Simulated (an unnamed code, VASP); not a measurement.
# Cross-check of SbP between VASP and the unnamed code

One calculation is typed for both programs; each brings its own data sets. How far apart do they land? The cell is generated by rule, not measured, and may not be a known phase. The cell is taken from a series of runs on this material, whose earlier steps may have relaxed, scaled, displaced or heated it; both programs get it as it stands.

Program: the unnamed code. Level of theory: plane waves, with VASP 6.6.1 beside it; r2SCAN. Results are calculated unless marked as measured.

The structure was built from a prototype and need not be the compound's stable phase.

## 1. The starting structure

The structure is orthorhombic, space group Pnma (No. 62). The conventional cell has a = 7.138 Å, b = 3.810 Å, c = 6.599 Å, α = 90.00°, β = 90.00°, γ = 90.00°. Nearest to Sb lie 6 P at 2.80 to 2.86 Å. P has 6 Sb at 2.80 to 2.86 Å nearest. Farther neighbours are not listed.

As a file:

```cif
data_structure
_symmetry_space_group_name_H-M 'P 1'
_symmetry_Int_Tables_number 1
_cell_length_a 3.8102
_cell_length_b 6.5994
_cell_length_c 7.1375
_cell_angle_alpha 90.000
_cell_angle_beta 90.000
_cell_angle_gamma 90.000
_cell_volume 179.47
loop_
_atom_site_label
_atom_site_type_symbol
_atom_site_fract_x
_atom_site_fract_y
_atom_site_fract_z
_atom_site_occupancy
Sb1 Sb 0.00000 0.99901 0.00080 1
Sb2 Sb 0.50000 0.50099 0.99920 1
Sb3 Sb 0.00000 0.00099 0.50080 1
Sb4 Sb 0.50000 0.49901 0.49920 1
P5 P 0.00000 0.33333 0.25560 1
P6 P 0.50000 0.83333 0.24440 1
P7 P 0.50000 0.16667 0.74440 1
P8 P 0.00000 0.66667 0.75560 1
```

## 2. VASP: single point, r2SCAN, pair 1

With cell and atoms fixed, the geometry can't cause a difference; cores, projectors, grids and the points listed under the comparison can.

Lines of VASP's logs that name or quote its potential files are left out.

Input file INCAR:

```
SYSTEM = SbP
PREC = Accurate
ENCUT = 550
EDIFF = 1E-06
NELM = 120
ISMEAR = 1
SIGMA = 0.2
LREAL = .FALSE.
ALGO = Normal
METAGGA = R2SCAN
LASPH = .TRUE.
NBANDS = 28
LORBIT = 11
LWAVE = .FALSE.
LCHARG = .FALSE.
ISIF = 2
GGA_COMPAT = .FALSE.
LMIXTAU = .TRUE.
KPAR = 2
```

Input file POSCAR:

```
SbP
1.0
    3.8101862182      0.0000029157      0.0000000000
   -0.0000050501      6.5994361162      0.0000000000
    0.0000000000      0.0000000000      7.1375046290
Sb P
4 4
Direct
    0.0000000000      0.9990105195      0.0007961298
    0.5000000000      0.5009894805      0.9992038702
    0.0000000000      0.0009894805      0.5007961298
    0.5000000000      0.4990105195      0.4992038702
    0.0000000000      0.3333333333      0.2556041995
    0.5000000000      0.8333333333      0.2443958005
    0.5000000000      0.1666666667      0.7443958005
    0.0000000000      0.6666666667      0.7556041995
```

Input file KPOINTS:

```
Automatic mesh
0
Gamma
10 6 6
0 0 0
```

Potentials, in the order of the species: Sb and P (PBE family, release 64).

Launch:

```bash
$ mpirun -np 2 vasp_std
```

Numbers of over 12 decimals in the logs are rounded to 6 here.

Log:

```text
[banner, memory and clock lines left out]
running    2 mpi-ranks, on    1 nodes
 distrk:  each k-point on    1 cores,    2 groups
 distr:  one band on    1 cores,    1 groups

 POSCAR found type information on POSCAR SbP
 POSCAR found :  2 types and       8 ions
|                                                                             |
|               ----> ADVICE to this user running VASP <----                  |
|                                                                             |
|     You enforced a specific xc type in the INCAR file but a different       |
|     [... a line on the potential file left out ...]
|     I HOPE YOU KNOW WHAT YOU ARE DOING!                                     |
|                                                                             |

 LDA part: xc-table for (None), standard interpolation
 POSCAR, INCAR and KPOINTS ok, starting setup
 FFT: planning ... GRIDC
 FFT: planning ... GRID_SOFT
 FFT: planning ... GRID
 WAVECAR not read
 entering main loop
       N       E                     dE             d eps       ncg     rms          rms(c)
DAV:   1     0.103541578867E+03    0.10354E+03   -0.15789E+04  5376   0.127E+03
DAV:   2    -0.124742999384E+03   -0.22828E+03   -0.22160E+03  6504   0.206E+02
DAV:   3    -0.142712461677E+03   -0.17969E+02   -0.17488E+02  6796   0.603E+01
DAV:   4    -0.143143010767E+03   -0.43055E+00   -0.42669E+00  6776   0.945E+00
DAV:   5    -0.143150899841E+03   -0.78891E-02   -0.78787E-02  6916   0.136E+00    0.870E+00
DAV:   6    -0.138272398204E+03    0.48785E+01   -0.29536E+00  6096   0.686E+00    0.560E+00
DAV:   7    -0.135988814984E+03    0.22836E+01   -0.11162E+00  6304   0.491E+00    0.260E+00
DAV:   8    -0.136251200634E+03   -0.26239E+00   -0.35753E-01  6016   0.357E+00    0.643E-01
DAV:   9    -0.136248810586E+03    0.23900E-02   -0.85437E-02  6000   0.183E+00    0.222E-01
DAV:  10    -0.136284842446E+03   -0.36032E-01   -0.56953E-02  5768   0.157E+00    0.105E-01
DAV:  11    -0.136280052950E+03    0.47895E-02   -0.24727E-03  6868   0.316E-01    0.504E-02
DAV:  12    -0.136286194244E+03   -0.61413E-02   -0.37537E-03  5836   0.412E-01    0.385E-02
DAV:  13    -0.136286152859E+03    0.41385E-04   -0.37175E-04  6620   0.118E-01    0.352E-02
DAV:  14    -0.136286139104E+03    0.13755E-04   -0.11700E-04  5876   0.704E-02    0.237E-02
DAV:  15    -0.136286140610E+03   -0.15063E-05   -0.49002E-05  5840   0.510E-02    0.125E-02
DAV:  16    -0.136286139686E+03    0.92417E-06   -0.22704E-05  5888   0.360E-02    0.537E-03
DAV:  17    -0.136286156719E+03   -0.17033E-04   -0.56674E-06  6028   0.173E-02    0.361E-03
DAV:  18    -0.136286157078E+03   -0.35951E-06   -0.18414E-07  3192   0.215E-03
   1 F= -.13628616E+03 E0= -.13628575E+03  d E =-.121368E-02
```

Parts of OUTCAR (step 2):

```text
ion  position               nearest neighbor table
   1  0.000  0.999  0.001-   6 2.80   6 2.80   8 2.81   5 2.86   7 2.86   7 2.86   3 3.57   3 3.57

  LATTYP: Found a simple orthorhombic cell.
 ALAT       =     3.8101862182
 B/A-ratio  =     1.7320508076
 C/A-ratio  =     1.8732692368

 Subroutine GETGRP returns: Found  8 space group operations
 (whereof  2 operations were pure point group operations)

The static configuration has the point symmetry C_1h.
 The point group associated with its full space group is D_2h.

 Found     96 irreducible k-points:

   k-points           NKPTS =     96   k-points in BZ     NKDIM =     96   number of bands    NBANDS=     28

   dimension x,y,z NGX =    30 NGY =   50 NGZ =   56
   dimension x,y,z NGXF=    60 NGYF=  100 NGZF=  112

   ENCUT  =  550.0 eV  40.42 Ry    6.36 a.u.   7.29 12.62 13.65*2*pi/ulx,y,z

   NELECT =      40.0000    total number of electrons

 k-points in reciprocal lattice and weights: Automatic mesh
   0.00000000  0.00000000  0.00000000       0.003
   0.10000000  0.00000000  0.00000000       0.006
   0.20000000  0.00000000  0.00000000       0.006
   0.30000000  0.00000000  0.00000000       0.006
   0.40000000  0.00000000  0.00000000       0.006
   0.50000000  0.00000000  0.00000000       0.003
   0.00000000  0.16666667  0.00000000       0.006
   0.10000000  0.16666667  0.00000000       0.011
   0.20000000  0.16666667  0.00000000       0.011
[...]
0.40000000  0.50000000  0.50000000       0.006
   0.50000000  0.50000000  0.50000000       0.003

 average (electrostatic) potential at core
       1 -90.6071       2 -90.6071       3 -90.6071       4 -90.6071       5 -84.0537
       6 -84.0537       7 -84.0537       8 -84.0537

 E-fermi :   7.9127

 k-point     1 :       0.0000    0.0000    0.0000
  band No.  band energies     occupation
    ...
     17       6.9934      2.00000
     18       7.0493      2.00000
     19       7.4504      2.00515
     20       7.7860      1.86889
     21       7.8178      1.71144
     22       8.5987     -0.00001
     23       8.7197     -0.00000
     24       9.5843     -0.00000
     25       9.5933     -0.00000
     26      10.3938     -0.00000
    ...

 k-point     2 :       0.1000    0.0000    0.0000
  band No.  band energies     occupation
    ...
     14       5.5903      2.00000
     15       5.7731      2.00000
     16       6.0516      2.00000
     17       6.5012      2.00000
     18       7.1238      2.00000
     19       7.9949      0.36549
     20       8.2646     -0.03209
     21       8.5642     -0.00004
     22       8.6853     -0.00000
     23       8.8424     -0.00000
    ...

 k-point     3 :       0.2000    0.0000    0.0000
  band No.  band energies     occupation
    ...
     15       4.8376      2.00000
     16       5.9254      2.00000
     17       5.9825      2.00000
     18       6.6662      2.00000
     19       7.2187      2.00001
     20       8.6804     -0.00000
     21       8.9299     -0.00000
     22       8.9786     -0.00000
     23       9.5102     -0.00000
     24       9.9820     -0.00000
    ...

  Total       -0.2121750      0.1418843      0.2775423     -0.0000003     -0.0000000      0.0000000
  in kB       -1.8941109      1.2666171      2.4776522     -0.0000024     -0.0000000      0.0000000
  external PRESSURE =       0.6167195 kB  Pullay stress =       0.0000000 kB

  energy-cutoff  :      550.00
  volume of cell :      179.47
      direct lattice vectors                 reciprocal lattice vectors
     3.810186218  0.000002916  0.000000000     0.262454364  0.000000201  0.000000000
    -0.000005050  6.599436116  0.000000000    -0.000000116  0.151528098  0.000000000
     0.000000000  0.000000000  7.137504629     0.000000000  0.000000000  0.140104988

 POSITION                                       TOTAL-FORCE (eV/Angst)
 -----------------------------------------------------------------------------------
     -0.00001      6.59291      0.00568         0.000000     -0.096879      0.080259
      1.90509      3.30625      7.13182        -0.000000      0.096879     -0.080259
     -0.00000      0.00653      3.57443        -0.000000      0.096879      0.080259
      1.90509      3.29319      3.56307         0.000000     -0.096879     -0.080259
     -0.00000      2.19981      1.82438         0.000000     -0.018546      0.148332
      1.90509      5.49953      1.74438         0.000000     -0.018546     -0.148332
      1.90509      1.09991      5.31313        -0.000000      0.018546     -0.148332
     -0.00000      4.39962      5.39313        -0.000000      0.018546      0.148332
 -----------------------------------------------------------------------------------
    total drift:                                0.000000      0.000000      0.000000

  FREE ENERGIE OF THE ION-ELECTRON SYSTEM (eV)
  ---------------------------------------------------
  free  energy   TOTEN  =      -136.2861570784 eV

  energy  without entropy=     -136.2849434012  energy(sigma->0) =     -136.28575252

 total charge
# of ion       s       p       d       tot
------------------------------------------
    1        1.235   1.008   0.064   2.307
    2        1.235   1.008   0.064   2.307
    3        1.235   1.008   0.064   2.307
    4        1.235   1.008   0.064   2.307
    5        1.090   1.338   0.000   2.427
    6        1.090   1.338   0.000   2.427
    7        1.090   1.338   0.000   2.427
    8        1.090   1.338   0.000   2.427
--------------------------------------------------
tot          9.299   9.382   0.256  18.937

[... 3 further parts left out ...]
```

The run ends at a pressure of 0.06 GPa, with forces up to 0.15 eV/Å.

## 3. The unnamed code: single point, r2SCAN, pair 1

The unnamed code runs on its default PAW (the set named soft_2) files.

The same cell, functional, mesh and smearing now go to the unnamed code, which takes its cutoff from its data sets.

Input file input.yaml:

```yaml
crystal:
  lattice:
    - [3.8101862182, 2.9157e-06, 0.0]
    - [-5.0501e-06, 6.5994361162, 0.0]
    - [0.0, 0.0, 7.137504629]
  atoms:
    - { symbol: Sb, position: [0.0, -0.0009894805, 0.0007961298] }
    - { symbol: Sb, position: [0.5, 0.5009894805, -0.0007961298] }
    - { symbol: Sb, position: [0.0, 0.0009894805, 0.5007961298] }
    - { symbol: Sb, position: [0.5, 0.4990105195, 0.4992038702] }
    - { symbol: P, position: [0.0, 0.3333333333, 0.2556041995] }
    - { symbol: P, position: [0.5, 0.8333333333, 0.2443958005] }
    - { symbol: P, position: [0.5, 0.1666666667, 0.7443958005] }
    - { symbol: P, position: [0.0, 0.6666666667, 0.7556041995] }
kpoints:
  mp_grid: { grid: [10, 6, 6] }
hamiltonian:
  xc: r2scan
scf:
  occupations: { method: methfessel_paxton, width: 0.2 }
output:
  forces: true
  stress: true
  eigenvalues: true
```

Launch:

```bash
$ dft run input.yaml --threads 4 --pin off --max-ram 7168MiB --backend cpu --events-out ev --progress --plain --runs-dir out
```

Log:

```text
Engine: dft, aarch64-unknown-linux-gnu
Pseudopotentials: kind: paw
Pseudopotential: Sb, paw, valence charge 15, recommended cutoff 500 eV (meta_gga), Sb.paw
Pseudopotential: P, paw, valence charge 5, recommended cutoff 500 eV (meta_gga), P.paw
Functional definition: r2SCAN
  parameter k0 = 0.174
  parameter k1 = 0.065
  parameter a1 = 4.9479
  exchange = r2scan_x(k0 = k0, k1 = k1, a1 = a1)
  correlation = r2scan_c
Crystal: 8 atoms, lattice volume = 179.473 Å³
Basis set: ecut = 500 eV, 4495 PW (Γ), exchange–correlation on 120×200×216 points (64 copies of the dense FFT grid, shifted against one another)
Bands: 48, of which v1, the nominal top of the filled ones, is band 40 counted from 1 (39 counted from 0)
Symmetry: 8 space group operations
Space group: Pnma (ITA 62), of the structure as read, at distance tolerance 5.6e-5 Å
k-points: 96 of 360
Non-local potential: Sb, projectors of the file, l = 0: 2, l = 1: 2, l = 2: 2, l = 3: 2
Non-local potential: P, projectors of the file, l = 0: 2, l = 1: 2, l = 2: 2
PAW form: soft (Blöchl's): semilocal exchange-correlation on the pseudo side does not see the compensation charge
PAW frozen core: Sb, regenerated for the run's functional (the file was generated under x = pbe(κ = 0.804, μ = 0.219515), c = pbe(β = 0.066725))
PAW frozen core: P, regenerated for the run's functional (the file was generated under x = pbe(κ = 0.804, μ = 0.219515), c = pbe(β = 0.066725))
PAW one-centre angular grid: Sb, 590 points (default); XC on 160 Gauss nodes
PAW one-centre angular grid: P, 302 points (default); XC on 160 Gauss nodes
Initial density: superposition of atomic densities (neutral atoms: chi_scale 0, normalization atom), corrected by the library's trained network
Initial wavefunctions: pseudopotential atomic-orbital guess
Functional: x = r2scan, c = r2scan; τ floored in thin density (d = 2e-4 eV/Å³)
SCF iter   1: F=—  HF=-29030.669686 eV  |F-HF|=—  |Δ(HF+E_count)|=         —  Δρ=5.20e-3  dr2=3.18e-2  dr2_τ=9.04e-3  ethr=1.77e-3  ⟨swp⟩=7.5  Hψ=19419  notcnv=0
preconditioner: auto → Kerker (q_TF=auto, 2.385 Å⁻¹)  [metal: Δε(μ)=0.010 eV  Ē_g=8.146 eV  σ=0.200 eV  W_gap=0.04  n_scr=38 (ndim 8)  ℏωp=17.5 eV  f_vac=0.000  D(μ)=3.32/eV (n_scr^D=12)]
SCF iter   2: F=—  HF=-29030.741624 eV  |F-HF|=—  |Δ(HF+E_count)|=   7.19e-2  S|Δr|=    0.00e0  Δρ=2.46e-3  dr2=6.02e-3  dr2_τ=3.13e-4  ethr=3.97e-5  ⟨swp⟩=2.4  Hψ=9310  notcnv=0  defer=3
SCF iter   3: F=—  HF=-29030.743460 eV  |F-HF|=—  |Δ(HF+E_count)|=   1.84e-3  S|Δr|=    0.00e0  Δρ=1.05e-3  dr2=1.26e-3  dr2_τ=4.38e-5  ethr=7.52e-6  ⟨swp⟩=1.8  Hψ=4732  notcnv=0  defer=3
SCF iter   4: F=—  HF=-29030.743819 eV  |F-HF|=—  |Δ(HF+E_count)|=   3.58e-4  S|Δr|=    0.00e0  Δρ=1.55e-4  dr2=4.33e-5  dr2_τ=2.64e-6  ethr=1.57e-6  ⟨swp⟩=2.9  Hψ=7000  notcnv=0  defer=3
SCF iter   5: F=—  HF=-29030.743845 eV  |F-HF|=—  |Δ(HF+E_count)|=   2.65e-5  S|Δr|=    0.00e0  Δρ=6.07e-5  dr2=7.74e-6  dr2_τ=6.05e-8  ethr=5.42e-8  ⟨swp⟩=2.4  Hψ=6105  notcnv=0  defer=3
SCF iter   6: F=—  HF=-29030.743845 eV  |F-HF|=—  |Δ(HF+E_count)|=   1.51e-7  S|Δr|=    0.00e0  Δρ=8.65e-6  dr2=1.71e-7  dr2_τ=4.14e-8  ethr=9.67e-9  ⟨swp⟩=2.0  Hψ=6292  notcnv=0  defer=3
SCF iter   7: F=-29030.743845 eV  HF=-29030.743845 eV  |F-HF|=1.19e-8  |Δ(HF+E_count)|=   3.76e-8  S|Δr|=    0.00e0  Δρ=3.47e-6  dr2=2.63e-8  dr2_τ=7.63e-10  ethr=1.25e-10  ⟨swp⟩=10.8  Hψ=20410  notcnv=0
SCF 1 converged in 7 iterations: F = -29030.743845 eV  dr2 = 2.63e-8
  greatest PAW one-centre occupation: 0.994 electrons in one spin orbital (limit 2), on the Sb atom at site 3 (counted from 0), in its partial waves of l = 2
SCF converged after 7 iterations
Stability not checked: this state was not tested for a lower state beside it, because cold or Methfessel-Paxton smearing, or corrected tetrahedra, fill the levels in a way that the test cannot read (fill_not_monotonic; see scf.lower_state_search)
Free energy (F): -29030.743845 eV
Harris-Foulkes:  -29030.743845 eV  (|F-HF|=1.19e-8)
Internal energy: -29030.742711 eV  (E = F + TS)
E sigma→0 (E₀):  -29030.743562 eV
Entropy (-TS):   -0.001135 eV (-0.142 meV/atom)
Fermi energy:    10.255592 eV
--- Per-component energies (eV) ---
  E_band       = -638.552376
  E_kinetic    = 1099.189127
  E_local      = -6591.405185  (includes V_loc(G=0)·N_el)
  E_nonlocal   = 1583.728292
  E_hartree    = 2976.004118
  E_xc         = -740.757540
  E_vxc        = -668.761521  (∫ρ·V_xc dr)
  E_paw        = -20707.830100  (= ΣΔE_a)
  E_vpaw       = -2052.713903  (= ΣTr[D̂ρ^β])
  E_aug_tail   = -0.000001  (compensation charges beyond the density's cutoff)
  E_vtau       = 39.415049  (kinetic-family band-sum trace: ∫τ·v_τ [+ j·A + Jᵃ·Aᵃ] dr)
  E_ewald      = -6651.332201
  E_core_change = 1.660779  (= ΣΔE_core)
  E_smearing   = -0.001135  (= −TS)
  E_closure    = -0.000000  (closes the sum)
  Σ components = -29030.743845   (vs F -29030.743845, Δ=0.00e0)
--- Forces (eV/Å), atoms counted from 1 ---
  atom   1  Sb     0.00000008    -0.10153716     0.08174144
  atom   2  Sb    -0.00000008     0.10153716    -0.08174144
  atom   3  Sb    -0.00000008     0.10153716     0.08174144
  atom   4  Sb     0.00000008    -0.10153716    -0.08174144
  atom   5  P      0.00000001    -0.01847661     0.15316617
  atom   6  P      0.00000001    -0.01847661    -0.15316617
  atom   7  P     -0.00000001     0.01847661    -0.15316617
  atom   8  P     -0.00000001     0.01847661     0.15316617
  max |Σ_I F_I| component: 5.55e-17 eV/Å
--- Stress (GPa, compression-positive) ---
       -0.093557      -0.000000       0.000000
       -0.000000       0.220054      -0.000000
        0.000000      -0.000000       0.405993
  P = ⅓ Tr σ = 0.1775 GPa (1.775 kbar)
--- Band table (eV; the first three rows and the last of 96) ---
  k-point 0: bands = [... 36 lower, 9.3367, 9.3921, 9.7922, 10.1254, 10.1633, 10.9375, 11.0642, 11.9269, ... 4 higher]
  k-point 1: bands = [... 36 lower, 9.0308, 9.3120, 9.3725, 10.7189, 10.8712, 10.9526, 11.0993, 11.9617, ... 4 higher]
  k-point 2: bands = [... 36 lower, 8.8193, 9.1189, 9.1403, 10.3893, 11.4407, 11.7960, 12.0144, 12.0750, ... 4 higher]
  k-point 95: bands = [... 36 lower, 7.1932, 7.1932, 7.1932, 7.1932, 11.9383, 11.9383, 11.9383, 11.9383, ... 4 higher]
```

Wall time 28 s (4 threads of Arm Neoverse V1, shared host); peak memory 1.3 GiB.

Reading the cycles: dr2 is the Hartree energy of the density residual (eV), the measure of convergence; HF is the Harris–Foulkes estimate of the energy, which meets the free energy F at convergence.

The run ends at a pressure of 0.18 GPa, with forces up to 0.15 eV/Å.

## 4. Differences

Known differences besides the potentials themselves: VASP keeps PBE cores, the unnamed code makes them for the functional; the data sets hold 80 valence electrons in the unnamed code (on its default PAW (the set named soft_2) files) and 40 in VASP; the cutoff is 500 eV in the unnamed code and 550 eV in VASP. Total energies have different zeros and are not compared.

Both answers:

| quantity | unnamed code | VASP | difference |
| --- | --- | --- | --- |
| pressure (GPa) | 0.18 | 0.06 | +0.12 |

Forces (eV/Å; atoms numbered as in POSCAR):

| atom | unnamed code x, y, z | VASP x, y, z |
| --- | --- | --- |
| Sb1 | 0.000, -0.102, 0.082 | 0.000, -0.097, 0.080 |
| Sb2 | 0.000, 0.102, -0.082 | 0.000, 0.097, -0.080 |
| Sb3 | 0.000, 0.102, 0.082 | 0.000, 0.097, 0.080 |
| Sb4 | 0.000, -0.102, -0.082 | 0.000, -0.097, -0.080 |
| P5 | 0.000, -0.018, 0.153 | 0.000, -0.019, 0.148 |
| P6 | 0.000, -0.018, -0.153 | 0.000, -0.019, -0.148 |
| P7 | 0.000, 0.018, -0.153 | 0.000, 0.019, -0.148 |
| P8 | 0.000, 0.018, 0.153 | 0.000, 0.019, 0.148 |

The forces differ by 2.8 meV/Å r.m.s., which is 3.5 % of the r.m.s. force of 0.080 eV/Å (both taken over all components).

[end of part 1 of 2]

[Lines on the potential files, build, host, timing and source positions are cut from VASP's logs without a mark.]

[Logs are printed without paths, hosts, clocks, repeated set-up lines and the standing remarks that a program may print on its own settings, such as how far it seeks lower states.]

[Hosts, paths, dates, database ids (printed as entryN), source tags and the programs' standing remarks are cut or masked in the printed files.]

[VASP runs that did not converge can be left out without a line of their own.]
